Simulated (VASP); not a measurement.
# AlBiH2 in VASP: further runs

The runs below take AlBiH2 through single point, with PBE+D3(BJ).

Program: VASP 6.6.1. These are calculated values, not measurements. Logs are shortened: lines on timing, memory, paths and dates and some standing lists are left out, and cuts for length are marked.

**1. Starting point**

The cell holds a slab with vacuum, 4 atoms: a = 4.571 Å, b = 4.571 Å, c = 32.000 Å, α = 90.00°, β = 90.00°, γ = 120.00°.

The cell was built by a generator and needn't be a form met in nature.

**2. Single point, PBE+D3(BJ)**

File INCAR:

```
SYSTEM = AlBiH2
PREC     = Accurate       ! precision mode
ENCUT    = 520            ! plane-wave cutoff, eV
EDIFF    = 1E-6           ! SCF threshold, eV
ISMEAR   = 0              ! smearing method
SIGMA    = 0.02           ! smearing width, eV
LREAL    = .False.        ! projectors in reciprocal space
LASPH    = .True.         ! aspherical terms in the spheres
NELM     = 60             ! most SCF steps
ALGO     = Fast           ! electronic algorithm
ISIF     = 2              ! what is computed and relaxed
LWAVE    = .False.        ! write WAVECAR
LCHARG   = .False.        ! write CHGCAR
LDIPOL   = .True.       
IDIPOL   = 3            
DIPOL    = 0.5 0.5 0.498
GGA      = PE             ! functional
IVDW     = 12             ! dispersion correction
NBANDS   = 18             ! bands
```

File KPOINTS:

```
regular mesh
0
Gamma
  9 9 1
  0 0 0
```

File POSCAR:

```
AlBiH2
1.0
    4.5707521022      0.0000000000      0.0000000000
   -2.2853760511      3.9583874349      0.0000000000
    0.0000000000      0.0000000000     32.0000000000
Al Bi H
1 1 2
Direct
    0.3333333333      0.6666666667      0.5121125223
    0.6666666667      0.3333333333      0.4866787786
    0.3333333333      0.6666666667      0.5619491368
    0.6666666667      0.3333333333      0.4308220623
```

Potentials or basis: VASP PAW PBE potentials, release 64 (Al, Bi_d, H).

The run is started by

```console
cat potpaw_PBE.64/Al/POTCAR potpaw_PBE.64/Bi_d/POTCAR potpaw_PBE.64/H/POTCAR > POTCAR
mpirun -np 1 vasp_std > vasp.out
```

OUTCAR:

```text
SYSTEM = AlBiH2
   PREC = Accurate
   ENCUT = 520
   EDIFF = 1E-6
   ISMEAR = 0
   LREAL = .False.
   LASPH = .True.
   NELM = 60
   ISIF = 2
   GGA = PE
   IVDW = 12
 IVDW          = 12

 ion  position               nearest neighbor table
   1  0.333  0.667  0.512-   3 1.59   2 2.76   2 2.76   2 2.76
   2  0.667  0.333  0.487-   4 1.79   1 2.76   1 2.76   1 2.76
   3  0.333  0.667  0.562-   1 1.59
   4  0.667  0.333  0.431-   2 1.79

  LATTYP: Found a hexagonal cell.
 ALAT       =     4.5707521022
 C/A-ratio  =     7.0010359968

  Lattice vectors:

 A1 = (   4.5707521022,   0.0000000000,   0.0000000000)
 A2 = (  -2.2853760511,   3.9583874349,   0.0000000000)
 A3 = (   0.0000000000,   0.0000000000,  32.0000000000)

Analysis of symmetry for initial positions (statically):
=====================================================================
 Subroutine PRICEL returns:
 Original cell was already a primitive cell.

 Routine SETGRP: Setting up the symmetry group for a
 hexagonal supercell.

 Subroutine GETGRP returns: Found  6 space group operations
 (whereof  6 operations were pure point group operations)
 out of a pool of 24 trial point group operations.

The static configuration has the point symmetry C_3v.

Analysis of symmetry for dynamics (positions and initial velocities):
=====================================================================
 Subroutine PRICEL returns:
 Original cell was already a primitive cell.

 Routine SETGRP: Setting up the symmetry group for a
 hexagonal supercell.

 Subroutine GETGRP returns: Found  6 space group operations
 (whereof  6 operations were pure point group operations)
 out of a pool of 24 trial point group operations.

The dynamic configuration has the point symmetry C_3v.

 Subroutine INISYM returns: Found  6 space group operations
 (whereof  6 operations are pure point group operations),
 and found     1 'primitive' translations

----------------------------------------------------------------------------------------

                                     Primitive cell

  volume of cell :     578.9698

  direct lattice vectors                    reciprocal lattice vectors
     4.570752102  0.000000000  0.000000000     0.218782375  0.126314063  0.000000000
    -2.285376051  3.958387435  0.000000000     0.000000000  0.252628126  0.000000000
     0.000000000  0.000000000 32.000000000     0.000000000  0.000000000  0.031250000

  length of vectors
[... 82 lines left out ...]
   TEBEG  =    0.0;   TEEND  =   0.0 temperature during run
   PSTRESS=    0.0 pullay stress
   NELECT =      20.0000    total number of electrons
   NUPDOWN=      -1.0000    fix difference up-down
   EMIN   =  10.00;   EMAX   =-10.00  energy-range for DOS
   EFERMI =   0.00;   METHOD = LEGACY
   ISMEAR =     0;   SIGMA  =   0.02  broadening in eV -4-tet -1-fermi 0-gaus
   EFERMI_NEDOS =   21; number of points for ismear=-14 and -15
   IALGO  =     68    algorithm
   IMIX   =      4    mixing-type and parameters
     AMIX     =   0.40;   BMIX     =  1.00
     AMIX_MAG =   1.60;   BMIX_MAG =  1.00
  volume/ion in A,a.u.               =     144.74       976.77
  Fermi-wavevector in a.u.,A,eV,Ry     =   0.533171  1.007546  3.867740  0.284271
  Thomas-Fermi vector in A             =   1.556994
   LORBIT       =      0    0 simple, 1 ext, 2 COOP (PROOUT), +10 PAW based schemes
   GGA     = PE    functional components
   LHFCALC =     F    Hartree Fock is set to
   AEXX    =    0.0000 exact exchange contribution
   IVDW    =    12    specifies the selected vdW correction
   LEPSILON=     F    determine dielectric tensor
   LRPA    =     F    only Hartree local field effects (RPA)
 non-spin polarized calculation
 RMM-DIIS sequential band-by-band and
 Gauss-broadening in eV      SIGMA  =   0.02
  energy-cutoff  :      520.00
  volume of cell :      578.97
 maximum number of plane-waves:     15695
 NGX is ok and might be reduce to    36
   NGX = 17   NGY = 17   NGZ =119

 number of electron      19.9999995 magnetization

 dipolmoment           0.000000      0.000000      0.075278 electrons x Angstroem

 Free energy of the ion-electron system (eV)
  ---------------------------------------------------
  ext. energy  EPLUGINS =         0.00000000
  ---------------------------------------------------
  free energy    TOTEN  =       -13.37510197 eV

  energy without entropy =      -13.37510197  energy(sigma->0) =      -13.37510197

 E-fermi :  -4.0898     XC(G=0):  -1.5145

 val. band max:       -4.2350493049   @ k =   0.0000   0.0000   0.0000
 cond. band min:      -3.1154294271   @ k =   0.0000   0.0000   0.0000
 fundamental gap:      1.1196198778
 Fermi energy:        -4.0898051024

 k-point     1 :       0.0000    0.0000    0.0000
  band No.  band energies     occupation
      1     -26.1411      2.00000
      2     -26.0522      2.00000
      3     -26.0522      2.00000
      4     -26.0164      2.00000
      5     -26.0164      2.00000
      6     -15.1401      2.00000
[... 229 lines left out ...]
      5     -26.0108      2.00000
      6     -14.4751      2.00000
[... 10 lines left out ...]
     17       3.1699      0.00000
     18       3.1915      0.00000

------------------------ aborting loop because EDIFF is reached ----------------------------------------

 vacuum level on the upper side and lower side of the slab       (xc-potential included)         0.362        -0.378

 Edisp (eV)   -0.34390

 E8    (eV) :    -0.1606

  FORCE on cell =-STRESS in cart. coord.  units (eV):
  Direction    XX          YY          ZZ          XY          YZ          ZX
  --------------------------------------------------------------------------------------
  -------------------------------------------------------------------------------------
  Total      -0.06703    -0.06703    -0.05945     0.00000     0.00000     0.00000
  in kB      -0.18550    -0.18550    -0.16452     0.00000     0.00000     0.00000
  external pressure =       -0.18 kB  Pullay stress =        0.00 kB

 VOLUME and BASIS-vectors are now :
 -----------------------------------------------------------------------------
  energy-cutoff  :      520.00
  volume of cell :      578.97
      direct lattice vectors                 reciprocal lattice vectors
     4.570752102  0.000000000  0.000000000     0.218782375  0.126314063  0.000000000
    -2.285376051  3.958387435  0.000000000     0.000000000  0.252628126  0.000000000
     0.000000000  0.000000000 32.000000000     0.000000000  0.000000000  0.031250000

 POSITION                                       TOTAL-FORCE (eV/Angst)
 -----------------------------------------------------------------------------------
     -0.00000      2.63892     16.38760         0.000000     -0.000000     -0.003424
      2.28538      1.31946     15.57372        -0.000000      0.000000     -0.007113
     -0.00000      2.63892     17.98237         0.000000     -0.000000      0.000460
      2.28538      1.31946     13.78631         0.000000     -0.000000      0.010077
 -----------------------------------------------------------------------------------
    total drift:                               -0.000000     -0.000000     -0.000479

  FREE ENERGIE OF THE ION-ELECTRON SYSTEM (eV)
  ---------------------------------------------------
  free  energy   TOTEN  =       -13.7190019615 eV

  energy  without entropy=      -13.7190019615  energy(sigma->0) =      -13.71900196

 vacuum level on the upper side and lower side of the slab         1.484         0.731
```

OSZICAR:

```text
N       E                     dE             d eps       ncg     rms          rms(c)
DAV:   1     0.113841414050E+03    0.11384E+03   -0.74075E+03   536   0.713E+02
DAV:   2    -0.489851081378E+01   -0.11874E+03   -0.11676E+03   528   0.206E+02
DAV:   3    -0.138924094655E+02   -0.89939E+01   -0.89583E+01   584   0.631E+01
[... 15 lines left out ...]
RMM:  19    -0.133750928572E+02   -0.24940E-04   -0.12007E-06   497   0.616E-03    0.566E-04
RMM:  20    -0.133750959399E+02   -0.30828E-05   -0.41050E-07   474   0.396E-03    0.540E-04
RMM:  21    -0.133750991053E+02   -0.31654E-05   -0.18220E-07   458   0.293E-03    0.349E-04
RMM:  22    -0.133751015202E+02   -0.24149E-05   -0.12275E-07   417   0.207E-03    0.185E-04
RMM:  23    -0.133751019660E+02   -0.44571E-06   -0.42135E-08   365   0.156E-03
   1 F= -.13719002E+02 E0= -.13719002E+02  d E =-.347061E-26
```

stdout:

```text
POSCAR found type information on POSCAR AlBiH
 POSCAR found :  3 types and       4 ions
 scaLAPACK will be used
 LDA part: xc-table for (Slater+PW92), standard interpolation
 POSCAR, INCAR and KPOINTS ok, starting setup
 FFT: planning ... GRIDC
 FFT: planning ... GRID_SOFT
 FFT: planning ... GRID
 WAVECAR not read
 entering main loop
```

It took 4.5 min on 1 thread of Intel Xeon Platinum 8488C (Sapphire Rapids), shared host; peak memory 0.7 GiB.

What came out:

* Free energy: -13.7190 eV
* Largest force: 0.010 eV/Å
* Band gap on the k mesh: 1.12 eV, direct
* Dispersion energy per atom: -0.086 eV

Forces in eV/Å, atoms in the order of the input:
```
Al   0.000  0.000 -0.003
Bi   0.000  0.000 -0.007
H    0.000  0.000  0.000
H    0.000  0.000  0.010
```

Caveat: spin-orbit coupling is left out, which as a rule narrows the gap of such compounds by several tenths of an eV.

**3. Single point, PBE+D3(BJ)**

File INCAR:

```
PREC     = Accurate       # precision mode
ENCUT    = 520            # plane-wave cutoff, eV
EDIFF    = 1E-6           # SCF threshold, eV
ISMEAR   = 0              # smearing method
SIGMA    = 0.02           # smearing width, eV
LREAL    = F              # projectors in reciprocal space
LASPH    = T              # aspherical terms in the spheres
NELM     = 80             # most SCF steps
ALGO     = Fast           # electronic algorithm
ISIF     = 2              # what is computed and relaxed
LWAVE    = F              # write WAVECAR
LCHARG   = F              # write CHGCAR
LDIPOL   = T            
IDIPOL   = 3            
DIPOL    = 0.5 0.5 0.498
GGA      = PE             # functional
IVDW     = 12             # dispersion correction
NBANDS   = 18             # bands
```

File KPOINTS:

```
regular mesh
0
Gamma
  9 9 1
```

File POSCAR:

```
AlBiH2
1.0
    4.5714172990      0.0000000000      0.0000000000
   -2.2857086495      3.9589635122      0.0000000000
    0.0000000000      0.0000000000     32.0000000000
Al Bi H
1 1 2
Direct
    0.3333333333      0.6666666667      0.5120848086
    0.6666666667      0.3333333333      0.4867098906
    0.3333333333      0.6666666667      0.5619185951
    0.6666666667      0.3333333333      0.4308492057
```

Potentials or basis: VASP PAW PBE potentials, release 64 (Al, Bi_d, H).

The run is started by

```console
cat potpaw_PBE.64/Al/POTCAR potpaw_PBE.64/Bi_d/POTCAR potpaw_PBE.64/H/POTCAR > POTCAR
mpirun -np 1 vasp_std > vasp.out
```

It took 4.6 min on 1 thread of Intel Xeon Platinum 8488C (Sapphire Rapids), shared host; peak memory 0.71 GiB.

It converged, with:

- Free energy: -13.7190 eV
- Largest force: 0.013 eV/Å
- Band gap on the k mesh: 1.12 eV, direct
- Dispersion energy per atom: -0.086 eV

Forces on the atoms (eV/Å):
```
Al   0.000  0.000  0.001
Bi   0.000  0.000 -0.013
H    0.000  0.000  0.002
H    0.000  0.000  0.011
```

Levels at points of the mesh, in eV from the valence-band top:
```
           k point  band 8  band 9  band 10  band 11  band 12  band 13
(0.00, 0.00, 0.00)   -2.12    0.00     0.00     1.12     3.49     4.07
```

Caveat: spin-orbit coupling is left out, which as a rule narrows the gap of such compounds by several tenths of an eV. PBE gaps usually lie below the measured ones, often by a third to a half.

**4. Single point, PBE+D3(BJ) (the lower layer alone in the bilayer's cell)**

File INCAR:

```
ALGO = Fast
DIPOL = 0.5 0.5 0.257
EDIFF = 1E-7
ENCUT = 520
GGA = PE
IDIPOL = 3
ISIF = 2
ISMEAR = 0
IVDW = 12
LASPH = T
LCHARG = F
LDIPOL = T
LREAL = F
LWAVE = F
NBANDS = 18
NELM = 60
PREC = Accurate
SIGMA = 0.05
```

File KPOINTS:

```
k-points
0
Gamma
  6 6 1
```

File POSCAR:

```
AlBiH2
1.0
    4.5707521022      0.0000000000      0.0000000000
   -2.2853760511      3.9583874349      0.0000000000
    0.0000000000      0.0000000000     25.8921327626
Al Bi H
1 1 2
Direct
    0.3333333333      0.6666666667      0.2742645723
    0.6666666667      0.3333333333      0.2428310938
    0.3333333333      0.6666666667      0.3358574769
    0.6666666667      0.3333333333      0.1737979656
```

The run is started by

```console
cat potpaw_PBE.64/Al/POTCAR potpaw_PBE.64/Bi_d/POTCAR potpaw_PBE.64/H/POTCAR > POTCAR
mpirun -np 1 vasp_std > vasp.out
```

Run time: 2.4 min. Hardware: 1 thread of Intel Xeon Platinum 8488C (Sapphire Rapids), shared host; peak memory 0.6 GiB.

The run converged. Its results:

```
Free energy                : -13.7094 eV
Largest force              : 0.010 eV/Å
Band gap on the k mesh     : 1.12 eV, direct
Dispersion energy per atom : -0.086 eV
```

Forces in eV/Å, atoms in the order of the input:
```
Al   0.000  0.000 -0.006
Bi   0.000  0.000 -0.002
H    0.000  0.000 -0.002
H    0.000  0.000  0.010
```

Levels at points of the mesh, in eV from the valence-band top:
```tsv
k point	band 7	band 8	band 9	band 10	band 11	band 12	band 13	band 14
(0.00, 0.00, 0.00)	-4.58	-2.13	0.00	0.00	1.12	3.48	4.07	4.07
(0.50, 0.00, 0.00)	-5.00	-3.13	-1.93	-1.05	2.05	3.48	4.45	6.08
```

Caveat: spin-orbit coupling is left out, which as a rule narrows the gap of such compounds by several tenths of an eV.

**5. Summary**

```tsv
cell	k mesh	smearing	further INCAR settings	gap on the mesh (eV)	largest force (eV/Å)
P3m1, 144.74 Å³/atom	9 × 9 × 1	gaussian 0.02 eV	ALGO = Fast; EDIFF = 1e-06; NBANDS = 18	1.12	0.01
P3m1, 144.78 Å³/atom	9 × 9 × 1	gaussian 0.02 eV	ALGO = Fast; EDIFF = 1e-06; NBANDS = 18	1.12	0.01
the lower layer alone in the bilayer's cell	6 × 6 × 1	gaussian 0.05 eV	ALGO = Fast; EDIFF = 1e-07; NBANDS = 18	1.12	0.01
```

Alike in all rows: task single point; level PBE+D3(BJ); potentials or basis VASP PAW PBE potentials, release 64 (Al, Bi_d, H); no spin polarisation; cutoff (eV) 520.

Caveats: spin-orbit coupling is left out, which as a rule narrows the gap of such compounds by several tenths of an eV.

Total energies depend on the potentials used, so only differences within one code and one set of settings carry meaning.
